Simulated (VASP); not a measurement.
These are PBE GGA, VASP's PBE PAW potentials (set 64) (plane waves; VASP) values and carry that method's errors.

VASP input:

### INCAR
```
LREAL = Auto   # projection in real space or not
SYSTEM = Ga31As33
LWAVE = F
NSW = 60   # most ionic steps
IBRION = 2
LCHARG = F
ENCUT = 400
ISIF = 2
LMAXMIX = 4
NELECT = 256.0
NELM = 100
SIGMA = 0.05   # width (eV)
ALGO = Fast   # Davidson, then RMM-DIIS
ISMEAR = 0   # Gaussian
NELMIN = 4
GGA = PE   # PBE
LASPH = T   # aspherical one-centre terms
ISYM = 0
PREC = Normal
EDIFFG = -0.03   # ionic stop
EDIFF = 1E-5   # SCF stop (eV)
```

### POSCAR
```
Ga31As33
1
   11.5222104212    -0.0000000000    -0.0000000000
   -0.0000000000    11.5222104212     0.0000000000
    0.0000000000     0.0000000000    11.5222104212
Ga As
31 33
Direct
  0.5000000000   0.0000000000   0.0000000000
  0.7500000000   0.2500000000   0.0000000000
  0.7500000000   0.0000000000   0.2500000000
  0.0000000000   0.0000000000   0.0000000000
  0.2500000000   0.2500000000   0.0000000000
  0.5000000000   0.5000000000   0.0000000000
  0.7500000000   0.7500000000   0.0000000000
  0.2500000000   0.0000000000   0.2500000000
  0.5000000000   0.2500000000   0.2500000000
  0.7500000000   0.5000000000   0.2500000000
  0.5000000000   0.0000000000   0.5000000000
  0.7500000000   0.2500000000   0.5000000000
  0.7500000000   0.0000000000   0.7500000000
  0.0000000000   0.5000000000   0.0000000000
  0.2500000000   0.7500000000   0.0000000000
  0.0000000000   0.2500000000   0.2500000000
  0.2500000000   0.5000000000   0.2500000000
  0.5000000000   0.7500000000   0.2500000000
  0.0000000000   0.0000000000   0.5000000000
  0.2500000000   0.2500000000   0.5000000000
  0.7500000000   0.7500000000   0.5000000000
  0.2500000000   0.0000000000   0.7500000000
  0.5000000000   0.2500000000   0.7500000000
  0.7500000000   0.5000000000   0.7500000000
  0.0000000000   0.7500000000   0.2500000000
  0.0000000000   0.5000000000   0.5000000000
  0.2500000000   0.7500000000   0.5000000000
  0.0000000000   0.2500000000   0.7500000000
  0.2500000000   0.5000000000   0.7500000000
  0.5000000000   0.7500000000   0.7500000000
  0.0000000000   0.7500000000   0.7500000000
  0.6250000000   0.1250000000   0.1250000000
  0.8750000000   0.3750000000   0.1250000000
  0.8750000000   0.1250000000   0.3750000000
  0.1250000000   0.1250000000   0.1250000000
  0.3750000000   0.3750000000   0.1250000000
  0.6250000000   0.6250000000   0.1250000000
  0.8750000000   0.8750000000   0.1250000000
  0.3750000000   0.1250000000   0.3750000000
  0.6254130000   0.3791350000   0.3785160000
  0.8750000000   0.6250000000   0.3750000000
  0.6250000000   0.1250000000   0.6250000000
  0.8750000000   0.3750000000   0.6250000000
  0.8750000000   0.1250000000   0.8750000000
  0.1250000000   0.6250000000   0.1250000000
  0.3750000000   0.8750000000   0.1250000000
  0.1250000000   0.3750000000   0.3750000000
  0.3759360000   0.6266890000   0.3753570000
  0.6250000000   0.8750000000   0.3750000000
  0.1250000000   0.1250000000   0.6250000000
  0.3760740000   0.3791450000   0.6264650000
  0.4995300000   0.4975620000   0.5034130000
  0.6228940000   0.6213760000   0.6265390000
  0.8750000000   0.8750000000   0.6250000000
  0.3750000000   0.1250000000   0.8750000000
  0.6250000000   0.3750000000   0.8750000000
  0.8750000000   0.6250000000   0.8750000000
  0.1250000000   0.8750000000   0.3750000000
  0.1250000000   0.6250000000   0.6250000000
  0.3750000000   0.8750000000   0.6250000000
  0.1250000000   0.3750000000   0.8750000000
  0.3750000000   0.6250000000   0.8750000000
  0.6250000000   0.8750000000   0.8750000000
  0.1250000000   0.8750000000   0.8750000000
```

KPOINTS:
```
kpoints
0
G
1 1 1
0 0 0
```

POTCAR, in this order: Ga As (PBE.64 set). Program: vasp_gam.

Output

**OUTCAR**
```
 ion  position               nearest neighbor table
   1  0.500  0.000  0.000-  32 2.49  46 2.49  55 2.49  63 2.49
   2  0.750  0.250  0.000-  32 2.49  33 2.49  44 2.49  56 2.49
   3  0.750  0.000  0.250-  32 2.49  34 2.49  38 2.49  49 2.49
   4  0.000  0.000  0.000-  35 2.49  38 2.49  44 2.49  64 2.49
   5  0.250  0.250  0.000-  35 2.49  36 2.49  55 2.49  61 2.49
   6  0.500  0.500  0.000-  36 2.49  37 2.49  56 2.49  62 2.49
   7  0.750  0.750  0.000-  37 2.49  38 2.49  57 2.49  63 2.49
   8  0.250  0.000  0.250-  35 2.49  39 2.49  46 2.49  58 2.49
   9  0.500  0.250  0.250-  32 2.49  36 2.49  39 2.49  40 2.55
  10  0.750  0.500  0.250-  40 2.49  37 2.49  33 2.49  41 2.49
  11  0.500  0.000  0.500-  39 2.49  42 2.49  49 2.49  60 2.49
  12  0.750  0.250  0.500-  34 2.49  42 2.49  43 2.49  40 2.50
  13  0.750  0.000  0.750-  42 2.49  44 2.49  54 2.49  63 2.49
  14  0.000  0.500  0.000-  33 2.49  45 2.49  57 2.49  61 2.49
  15  0.250  0.750  0.000-  45 2.49  46 2.49  62 2.49  64 2.49
  16  0.000  0.250  0.250-  33 2.49  34 2.49  35 2.49  47 2.49
  17  0.250  0.500  0.250-  36 2.49  45 2.49  47 2.49  48 2.51
  18  0.500  0.750  0.250-  48 2.48  46 2.49  37 2.49  49 2.49
  19  0.000  0.000  0.500-  34 2.49  50 2.49  54 2.49  58 2.49
  20  0.250  0.250  0.500-  39 2.49  47 2.49  50 2.49  51 2.54
  21  0.750  0.750  0.500-  41 2.49  49 2.49  54 2.49  53 2.54
  22  0.250  0.000  0.750-  50 2.49  55 2.49  60 2.49  64 2.49
  23  0.500  0.250  0.750-  42 2.49  55 2.49  56 2.49  51 2.51
  24  0.750  0.500  0.750-  53 2.47  43 2.49  56 2.49  57 2.49
  25  0.000  0.750  0.250-  38 2.49  41 2.49  45 2.49  58 2.49
  26  0.000  0.500  0.500-  41 2.49  43 2.49  47 2.49  59 2.49
  27  0.250  0.750  0.500-  48 2.49  58 2.49  59 2.49  60 2.49
  28  0.000  0.250  0.750-  43 2.49  44 2.49  50 2.49  61 2.49
  29  0.250  0.500  0.750-  51 2.46  59 2.49  61 2.49  62 2.49
  30  0.500  0.750  0.750-  60 2.49  62 2.49  63 2.49  53 2.50
  31  0.000  0.750  0.750-  54 2.49  57 2.49  59 2.49  64 2.49
  32  0.625  0.125  0.125-   1 2.49   2 2.49   3 2.49   9 2.49
  33  0.875  0.375  0.125-   2 2.49  10 2.49  14 2.49  16 2.49
  34  0.875  0.125  0.375-   3 2.49  12 2.49  16 2.49  19 2.49
  35  0.125  0.125  0.125-   4 2.49   5 2.49   8 2.49  16 2.49
  36  0.375  0.375  0.125-   5 2.49   6 2.49   9 2.49  17 2.49
  37  0.625  0.625  0.125-   6 2.49   7 2.49  10 2.49  18 2.49
  38  0.875  0.875  0.125-   3 2.49   4 2.49   7 2.49  25 2.49
  39  0.375  0.125  0.375-   8 2.49   9 2.49  11 2.49  20 2.49
  40  0.625  0.379  0.379-  52 2.46  10 2.49  12 2.50   9 2.55
  41  0.875  0.625  0.375-  10 2.49  21 2.49  25 2.49  26 2.49
  42  0.625  0.125  0.625-  11 2.49  12 2.49  13 2.49  23 2.49
  43  0.875  0.375  0.625-  12 2.49  24 2.49  26 2.49  28 2.49
  44  0.875  0.125  0.875-   2 2.49   4 2.49  13 2.49  28 2.49
  45  0.125  0.625  0.125-  14 2.49  15 2.49  17 2.49  25 2.49
  46  0.375  0.875  0.125-   1 2.49   8 2.49  15 2.49  18 2.49
  47  0.125  0.375  0.375-  16 2.49  17 2.49  20 2.49  26 2.49
  48  0.376  0.627  0.375-  18 2.48  27 2.49  17 2.51  52 2.53
  49  0.625  0.875  0.375-   3 2.49  11 2.49  18 2.49  21 2.49
  50  0.125  0.125  0.625-  19 2.49  20 2.49  22 2.49  28 2.49
  51  0.376  0.379  0.626-  52 2.43  29 2.46  23 2.51  20 2.54
  52  0.500  0.498  0.503-  51 2.43  40 2.46  53 2.46  48 2.53
  53  0.623  0.621  0.627-  52 2.46  24 2.47  30 2.50  21 2.54
  54  0.875  0.875  0.625-  13 2.49  19 2.49  21 2.49  31 2.49
  55  0.375  0.125  0.875-   1 2.49   5 2.49  22 2.49  23 2.49
  56  0.625  0.375  0.875-   2 2.49   6 2.49  23 2.49  24 2.49
  57  0.875  0.625  0.875-   7 2.49  14 2.49  24 2.49  31 2.49
  58  0.125  0.875  0.375-   8 2.49  19 2.49  25 2.49  27 2.49
  59  0.125  0.625  0.625-  26 2.49  27 2.49  29 2.49  31 2.49
  60  0.375  0.875  0.625-  11 2.49  22 2.49  27 2.49  30 2.49
  61  0.125  0.375  0.875-   5 2.49  14 2.49  28 2.49  29 2.49
  62  0.375  0.625  0.875-   6 2.49  15 2.49  29 2.49  30 2.49
  63  0.625  0.875  0.875-   1 2.49   7 2.49  13 2.49  30 2.49
  64  0.125  0.875  0.875-   4 2.49  15 2.49  22 2.49  31 2.49
 Subroutine IBZKPT returns following result:
 Found      1 irreducible k-points:

 Following reciprocal coordinates:
            Coordinates               Weight
  0.000000  0.000000  0.000000      1.000000
   k-points           NKPTS =      1   k-points in BZ     NKDIM =      1   number of bands    NBANDS=    161
   number of dos      NEDOS =    301   number of ions     NIONS =     64
   total plane-waves  NPLWV = 175616
   dimension x,y,z NGX =    56 NGY =   56 NGZ =   56
...
```

OSZICAR:
```
       N       E                     dE             d eps       ncg     rms          rms(c)
DAV:   1     0.153013910893E+04    0.15301E+04   -0.92480E+04   322   0.112E+03
DAV:   2    -0.754443502257E+02   -0.16056E+04   -0.15179E+04   411   0.201E+02
DAV:   3    -0.263643909341E+03   -0.18820E+03   -0.18332E+03   388   0.723E+01
DAV:   4    -0.269628251567E+03   -0.59843E+01   -0.59316E+01   364   0.135E+01
DAV:   5    -0.269785607573E+03   -0.15736E+00   -0.15683E+00   412   0.209E+00    0.206E+01
RMM:   6    -0.265305724405E+03    0.44799E+01   -0.77245E+00   322   0.372E+00    0.121E+01
RMM:   7    -0.264603961076E+03    0.70176E+00   -0.68152E+00   322   0.351E+00    0.361E+00
RMM:   8    -0.264607252933E+03   -0.32919E-02   -0.47330E-01   326   0.137E+00    0.115E+00
RMM:   9    -0.264599480950E+03    0.77720E-02   -0.11731E-01   322   0.660E-01    0.272E-01
RMM:  10    -0.264603660575E+03   -0.41796E-02   -0.19768E-02   340   0.241E-01    0.159E-01
RMM:  11    -0.264605719067E+03   -0.20585E-02   -0.41745E-03   323   0.133E-01    0.385E-02
RMM:  12    -0.264605955530E+03   -0.23646E-03   -0.10492E-03   346   0.590E-02    0.170E-02
RMM:  13    -0.264605986940E+03   -0.31410E-04   -0.31629E-04   335   0.284E-02    0.134E-02
RMM:  14    -0.264605985716E+03    0.12235E-05   -0.42505E-05   254   0.128E-02
   1 F= -.26460599E+03 E0= -.26456767E+03  d E =-.264606E+03
       N       E                     dE             d eps       ncg     rms          rms(c)
DAV:   1    -0.264718368137E+03   -0.11238E+00   -0.38092E+00   356   0.328E+00    0.624E-01
RMM:   2    -0.264742566064E+03   -0.24198E-01   -0.29843E-01   322   0.822E-01    0.221E-01
RMM:   3    -0.264747349429E+03   -0.47834E-02   -0.48478E-02   341   0.336E-01    0.202E-01
RMM:   4    -0.264747541039E+03   -0.19161E-03   -0.57613E-03   335   0.126E-01    0.123E-01
RMM:   5    -0.264747538347E+03    0.26914E-05   -0.16825E-03   322   0.667E-02    0.184E-02
RMM:   6    -0.264747554090E+03   -0.15743E-04   -0.41393E-04   333   0.304E-02    0.131E-02
RMM:   7    -0.264747560890E+03   -0.67999E-05   -0.87140E-05   260   0.137E-02
   2 F= -.26474756E+03 E0= -.26470920E+03  d E =-.141575E+00
       N       E                     dE             d eps       ncg     rms          rms(c)
DAV:   1    -0.264764642385E+03   -0.17088E-01   -0.25732E+00   340   0.268E+00    0.510E-01
RMM:   2    -0.264780377863E+03   -0.15735E-01   -0.19798E-01   322   0.670E-01    0.177E-01
RMM:   3    -0.264783658508E+03   -0.32806E-02   -0.32657E-02   345   0.275E-01    0.154E-01
RMM:   4    -0.264783758316E+03   -0.99808E-04   -0.38463E-03   331   0.102E-01    0.872E-02
RMM:   5    -0.264783772146E+03   -0.13830E-04   -0.10098E-03   323   0.514E-02    0.155E-02
RMM:   6    -0.264783778747E+03   -0.66010E-05   -0.24580E-04   320   0.234E-02    0.114E-02
RMM:   7    -0.264783783447E+03   -0.47003E-05   -0.48300E-05   229   0.105E-02
   3 F= -.26478378E+03 E0= -.26474538E+03  d E =-.177798E+00
       N       E                     dE             d eps       ncg     rms          rms(c)
DAV:   1    -0.264802021263E+03   -0.18243E-01   -0.75528E-01   340   0.153E+00    0.263E-01
RMM:   2    -0.264806496633E+03   -0.44754E-02   -0.54536E-02   322   0.381E-01    0.976E-02
RMM:   3    -0.264807436740E+03   -0.94011E-03   -0.89905E-03   339   0.158E-01    0.711E-02
RMM:   4    -0.264807451312E+03   -0.14572E-04   -0.11928E-03   323   0.620E-02    0.310E-02
RMM:   5    -0.264807472107E+03   -0.20795E-04   -0.27791E-04   334   0.291E-02    0.133E-02
RMM:   6    -0.264807476012E+03   -0.39049E-05   -0.73622E-05   259   0.133E-02
   4 F= -.26480748E+03 E0= -.26476903E+03  d E =-.236926E-01
       N       E                     dE             d eps       ncg     rms          rms(c)
DAV:   1    -0.264809991873E+03   -0.25198E-02   -0.71478E-01   340   0.149E+00    0.256E-01
RMM:   2    -0.264814210515E+03   -0.42186E-02   -0.51420E-02   322   0.370E-01    0.940E-02
RMM:   3    -0.264815107159E+03   -0.89664E-03   -0.85080E-03   340   0.153E-01    0.684E-02
RMM:   4    -0.264815121371E+03   -0.14213E-04   -0.11241E-03   323   0.602E-02    0.296E-02
RMM:   5    -0.264815141334E+03   -0.19963E-04   -0.26201E-04   333   0.283E-02    0.129E-02
RMM:   6    -0.264815144775E+03   -0.34415E-05   -0.69846E-05   256   0.130E-02
   5 F= -.26481514E+03 E0= -.26477666E+03  d E =-.313613E-01
       N       E                     dE             d eps       ncg     rms          rms(c)
DAV:   1    -0.264819206290E+03   -0.40650E-02   -0.14605E-01   356   0.717E-01    0.139E-01
RMM:   2    -0.264819962743E+03   -0.75645E-03   -0.10162E-02   322   0.182E-01    0.532E-02
RMM:   3    -0.264820120546E+03   -0.15780E-03   -0.17166E-03   343   0.744E-02    0.326E-02
RMM:   4    -0.264820119426E+03    0.11194E-05   -0.21139E-04   322   0.283E-02    0.120E-02
RMM:   5    -0.264820124820E+03   -0.53932E-05   -0.57553E-05   258   0.137E-02
   6 F= -.26482012E+03 E0= -.26478161E+03  d E =-.498004E-02
       N       E                     dE             d eps       ncg     rms          rms(c)
DAV:   1    -0.264820463072E+03   -0.34365E-03   -0.30372E-02   356   0.328E-01    0.643E-02
RMM:   2    -0.264820634259E+03   -0.17119E-03   -0.22217E-03   322   0.854E-02    0.249E-02
RMM:   3    -0.264820669835E+03   -0.35576E-04   -0.37589E-04   344   0.350E-02    0.155E-02
RMM:   4    -0.264820669709E+03    0.12599E-06   -0.46785E-05   244   0.134E-02
   7 F= -.26482067E+03 E0= -.26478215E+03  d E =-.552493E-02
       N       E                     dE             d eps       ncg     rms          rms(c)
DAV:   1    -0.264821416323E+03   -0.74649E-03   -0.40100E-02   340   0.371E-01    0.694E-02
RMM:   2    -0.264821633289E+03   -0.21697E-03   -0.26805E-03   322   0.919E-02    0.224E-02
RMM:   3    -0.264821676563E+03   -0.43274E-04   -0.44064E-04   340   0.377E-02    0.142E-02
RMM:   4    -0.264821678335E+03   -0.17718E-05   -0.60874E-05   249   0.146E-02
   8 F= -.26482168E+03 E0= -.26478313E+03  d E =-.100863E-02
```

OUTCAR:
```
------------------------ aborting loop because EDIFF is reached ----------------------------------------
  FORCE on cell =-STRESS in cart. coord.  units (eV):
  Direction    XX          YY          ZZ          XY          YZ          ZX
  --------------------------------------------------------------------------------------
  Total       -4.5323244     -4.5356892     -4.5061351     -0.1495634      0.0205469     -0.1532833
  in kB       -4.7470538     -4.7505781     -4.7196238     -0.1566493      0.0215203     -0.1605454
  external PRESSURE =      -4.7390853 kB  Pullay stress =       0.0000000 kB
  volume of cell :     1529.70
      direct lattice vectors                 reciprocal lattice vectors
    11.522210421  0.000000000  0.000000000     0.086788903  0.000000000  0.000000000
     0.000000000 11.522210421  0.000000000     0.000000000  0.086788903  0.000000000
     0.000000000  0.000000000 11.522210421     0.000000000  0.000000000  0.086788903
  FREE ENERGIE OF THE ION-ELECTRON SYSTEM (eV)
  ---------------------------------------------------
  free  energy   TOTEN  =      -264.8216783346 eV

  energy  without entropy=     -264.7445825165  energy(sigma->0) =     -264.78313043

 reached required accuracy - stopping structural energy minimisation
```
(Selected blocks of OUTCAR.)

**CONTCAR**
```
Ga31As33
   1.00000000000000
    11.5222104212000005    0.0000000000000000    0.0000000000000000
     0.0000000000000000   11.5222104212000005    0.0000000000000000
     0.0000000000000000    0.0000000000000000   11.5222104212000005
  Ga              As
    31    33
Direct
     0.5000089402891005    0.0000965268981461    0.0001653441929910
     0.7505478291021647    0.2492977517029335    0.0012281831975233
     0.7505769759786334    0.0010312432322193    0.2495219074612731
     0.9999969802939966    0.9999851421935224    0.9999897896291188
     0.2496071334426170    0.2494768169638844    0.9991356427579720
     0.4999491226586644    0.4998823067329431    0.0001806802189765
     0.7505550300998136    0.7505491298188807    0.9989370935786961
     0.2495837273990090    0.9991707912528291    0.2495642271099302
     0.4988484139117926    0.2485888304026921    0.2486298385950854
     0.7518762304980552    0.5017362934005644    0.2483137009917337
     0.4999677348492299    0.0000538387234897    0.4999265447635276
     0.7517708904104075    0.2483072375806832    0.5015912322117124
     0.7505651945123035    0.9989557554461491    0.7505249259797226
     0.9999383525554988    0.4999911943206947    0.0002094474219338
     0.2493823071376957    0.7506296121441367    0.0012012008893737
     0.9990486326130954    0.2495047960346465    0.2495249171923963
     0.2483903434483194    0.4986972905938473    0.2483187091108074
     0.5016282819123499    0.7518908596426125    0.2482467716239216
     0.9998839379986580    0.9999515545364962    0.5000493057319693
     0.2482701910456339    0.2482971018323465    0.4988364193954550
     0.7516127389493434    0.7515373489152116    0.4988469318051897
     0.2494427181917490    0.0010309695794398    0.7505662142229218
     0.5014705742117072    0.2481247244205792    0.7519881467821122
     0.7519278431157699    0.4983111581390460    0.7520455193273948
     0.0010415364874641    0.7506078796926153    0.2495272741159005
     0.0000776928101576    0.4999339798503918    0.4999168204531041
     0.2481940913862328    0.7519147970871215    0.5015290481461283
     0.0011245563641960    0.2493590975366753    0.7505726747582308
     0.2477925279399063    0.5018023752616306    0.7522861236383903
     0.4984455957903921    0.7518859471099957    0.7520196216737317
     0.9988858115684143    0.7506519790846579    0.7505071246277690
     0.6249937923939389    0.1252154811686513    0.1254221474688367
     0.8748195828223145    0.3749869703446698    0.1253428620586987
     0.8748470281081128    0.1252440188367267    0.3750239599288775
     0.1250134017570152    0.1250611181535754    0.1250721670102608
     0.3748332422535602    0.3747754419640221    0.1246991336177504
     0.6252495423987248    0.6253253703068775    0.1244977899032468
     0.8749877292008009    0.8750438494831582    0.1250522464982086
     0.3748420537758791    0.1247135374472281    0.3748863679732576
     0.6284722056570206    0.3722606322271866    0.3721985442729645
     0.8755924384843994    0.6254072460473040    0.3749228234004237
     0.6252112172706664    0.1244907403989374    0.6252984027525660
     0.8756864885972445    0.3747578972577087    0.6253688435022492
     0.8750006804719844    0.1250134382502208    0.8750594863440551
     0.1250768590751390    0.6250820101232255    0.1252688632179386
     0.3749566350819265    0.8750144999224426    0.1252890410952841
     0.1245813376231687    0.3748087817577944    0.3748253020519303
     0.3717052131341430    0.6286500266210914    0.3717922035339552
     0.6253106115645146    0.8755412672847196    0.3749387922935042
     0.1250943484364248    0.1250620776799594    0.6251047646296269
     0.3712483501025666    0.3716198804927741    0.6291251143129259
     0.4996980442654611    0.5001093844971782    0.5006011569300004
     0.6282405064074941    0.6281751459020281    0.6290022290816937
     0.8747507510899000    0.8748906442879582    0.6250829427462572
     0.3749046095624990    0.1251151600589535    0.8750306385966895
     0.6253054431634566    0.3746773747351631    0.8758109469709334
     0.8749452276259280    0.6251121901138641    0.8749870199381408
     0.1251445188227771    0.8750498134421373    0.3750058895826596
     0.1243671078506672    0.6253738747113953    0.6252864236729760
     0.3747729778046415    0.8756498616311021    0.6253274820856192
     0.1250554835280172    0.3749305335430416    0.8751435485159322
     0.3746788444226314    0.6253927262806329    0.8758537630225040
     0.6250699920056368    0.8750416252709800    0.8750165984969264
     0.1249787982689831    0.8750600496262090    0.8750511228881178
```

File OUTCAR:
```
 val. band max:        2.3467321047   @ k =   0.0000   0.0000   0.0000

 cond. band min:       2.7639724439   @ k =   0.0000   0.0000   0.0000


 Fermi energy:         2.3607790233

 k-point     1 :       0.0000    0.0000    0.0000
  band No.  band energies     occupation
      1     -10.4316      2.00000
      2      -9.7344      2.00000
      3      -9.1702      2.00000
      4      -9.1702      2.00000
      5      -9.1693      2.00000
      6      -9.1194      2.00000
      7      -9.1190      2.00000
      8      -8.8455      2.00000
      9      -8.6440      2.00000
     10      -8.6433      2.00000
     11      -8.6428      2.00000
     12      -8.5242      2.00000
     13      -8.5232      2.00000
     14      -8.5229      2.00000
     15      -8.5212      2.00000
     16      -8.5208      2.00000
     17      -8.5200      2.00000
     18      -8.5030      2.00000
     19      -8.5029      2.00000
     20      -8.4273      2.00000
     21      -8.4267      2.00000
     22      -8.4262      2.00000
     23      -8.4159      2.00000
     24      -7.8666      2.00000
     25      -7.8660      2.00000
     26      -7.8655      2.00000
     27      -7.7419      2.00000
     28      -7.7410      2.00000
     29      -7.7406      2.00000
     30      -7.7369      2.00000
     31      -7.7368      2.00000
     32      -7.7367      2.00000
     33      -6.7529      2.00000
     34      -4.1779      2.00000
     35      -4.1774      2.00000
     36      -4.0866      2.00000
     37      -4.0033      2.00000
     38      -4.0030      2.00000
     39      -4.0027      2.00000
     40      -3.9702      2.00000
     41      -3.9700      2.00000
     42      -3.9679      2.00000
     43      -3.9661      2.00000
     44      -3.9655      2.00000
     45      -3.9436      2.00000
     46      -3.4246      2.00000
     47      -3.1399      2.00000
     48      -3.1386      2.00000
     49      -3.1371      2.00000
     50      -3.0959      2.00000
     51      -3.0954      2.00000
...
```

The cell is charged, with a uniform compensating background. The supercell is sampled at Γ alone, which is coarse: total energies, pressure and levels can be off, energies of defects by several tenths of an eV.

The cell is a supercell with a defect, built from GaAs (zinc blende): As_Ga, charge +2. The run is not spin-polarised, so no state with unpaired spins was tried. It ended with holes in three nearly degenerate levels (127 to 129, at 2.344 to 2.347 eV, with occupations of 1.36, 1.33 and 1.31), above a full single level at 2.135 eV. The printed band edges therefore don't bound a gap between full and empty levels, and the energy and geometry may not be those of a defect that has itself given up two electrons.
